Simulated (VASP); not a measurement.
Input of a VASP 6.6.1 run:

The input INCAR:

```
PREC = Normal
ENCUT = 520
EDIFF = 1E-4
ISMEAR = 0
SIGMA = 0.15
LREAL = F
LASPH = T
NELM = 60
ALGO = Fast
ISIF = 3
LWAVE = F
LCHARG = F
GGA = PE
IBRION = 2
NSW = 24
EDIFFG = -0.08
```

The input KPOINTS:

```
regular mesh
0
Gamma
  3 3 3
```

The input POSCAR:

```
Ca3ZrN3
1.0
    4.9846093000      0.0000000000      0.0000000000
    0.0000000000      4.9846093000      0.0000000000
    0.0000000000      0.0000000000      4.9846093000
Ca Zr N
3 1 3
Direct
    0.0000000000      0.5000000000      0.0000000000
    0.0000000000      0.0000000000      0.5000000000
    0.5000000000      0.0000000000      0.0000000000
    0.0000000000      0.0000000000      0.0000000000
    0.5000000000      0.5000000000      0.0000000000
    0.0000000000      0.5000000000      0.5000000000
    0.5000000000      0.0000000000      0.5000000000
```

Potentials or basis: VASP PAW PBE potentials, release 64 (Ca_sv, Zr_sv, N).

Run with:

```sh
$ cat potpaw_PBE.64/Ca_sv/POTCAR potpaw_PBE.64/Zr_sv/POTCAR potpaw_PBE.64/N/POTCAR > POTCAR
$ mpirun -np 1 vasp_std > vasp.out
```

**Question.** What does it give for the band gap on the k mesh?

**Answer.** None (metal or under the smearing width).

**Question.** What does it give for the space group after relaxing (to 0.05 Å)?

**Answer.** Pm-3m (No. 221).

**Question.** Estimate the relaxed volume.

**Answer.** 20.15 Å³/atom.

**Question.** What does it give for the relaxed cell?

**Answer.** a = 5.206 Å, b = 5.206 Å, c = 5.206 Å, α = 90.00°, β = 90.00°, γ = 90.00°.

Step by step:
```csv
step,energy change (eV),largest force (eV/Å),pressure (GPa),volume (Å³)
1,0.0000,0.0000,6.98,123.85
2,-0.3162,0.0000,0.76,138.18
3,-0.3210,0.0000,-0.11,141.06
```

Caveat: the k mesh is coarse (spacing up to 0.42 Å⁻¹), so the values aren't converged; the relaxation stopped at a loose force limit of 0.08 eV/Å, so its end isn't a converged minimum.

Run time: the PBE cell relaxation behind this (7 atoms in its input) took 23 s (wall time) on one MPI rank of Intel Xeon 6975P-C (Granite Rapids). The host was shared, so the time is rough.
